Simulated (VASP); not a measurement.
OSZICAR of a VASP run on BeO (relaxed from the wurtzite structure, space group P6_3mc):

File OSZICAR:
```
       N       E                     dE             d eps       ncg     rms          rms(c)
DAV:   1     0.604748853630E+02    0.60475E+02   -0.88406E+03  1368   0.127E+03
DAV:   2    -0.274242716338E+02   -0.87899E+02   -0.83200E+02  1816   0.278E+02
DAV:   3    -0.306080998815E+02   -0.31838E+01   -0.31722E+01  1772   0.548E+01
DAV:   4    -0.306323078530E+02   -0.24208E-01   -0.24193E-01  1672   0.542E+00
DAV:   5    -0.306326239475E+02   -0.31609E-03   -0.31607E-03  1704   0.538E-01    0.905E+00
DAV:   6    -0.284657091723E+02    0.21669E+01   -0.75296E+00  1576   0.248E+01    0.289E+00
DAV:   7    -0.284538027743E+02    0.11906E-01   -0.14284E-01  1576   0.383E+00    0.185E+00
DAV:   8    -0.284623286910E+02   -0.85259E-02   -0.40793E-02  1428   0.289E+00    0.268E-01
DAV:   9    -0.284612484595E+02    0.10802E-02   -0.30248E-03  1760   0.553E-01    0.702E-02
DAV:  10    -0.284615698666E+02   -0.32141E-03   -0.79703E-04  1536   0.241E-01    0.494E-02
DAV:  11    -0.284615356963E+02    0.34170E-04   -0.16071E-04  1704   0.119E-01    0.398E-03
DAV:  12    -0.284615355888E+02    0.10759E-06   -0.39450E-06  1600   0.218E-02    0.196E-03
DAV:  13    -0.284615356815E+02   -0.92772E-07   -0.11785E-06  1600   0.103E-02    0.176E-03
DAV:  14    -0.284615356065E+02    0.75023E-07   -0.12537E-07  1120   0.355E-03
   1 F= -.28461536E+02 E0= -.28461536E+02  d E =0.000000E+00
```

Question: Which electronic solver shows in the log?

Answer: It is blocked Davidson (ALGO = Normal, or the opening steps of other solvers). The INCAR had ALGO = Normal.

Question: Can the final energy be trusted as converged?

Answer: The calculation finished and met its thresholds. It stopped with EDIFF = 1E-7, NELM = 100 (PBE GGA, plane waves, VASP's PBE PAW potentials (set 64)).

The structure was generated: BeO was put into the wurtzite type (P6_3mc), which is its known phase at ambient conditions. It was relaxed first, which changed the volume by +7 %.
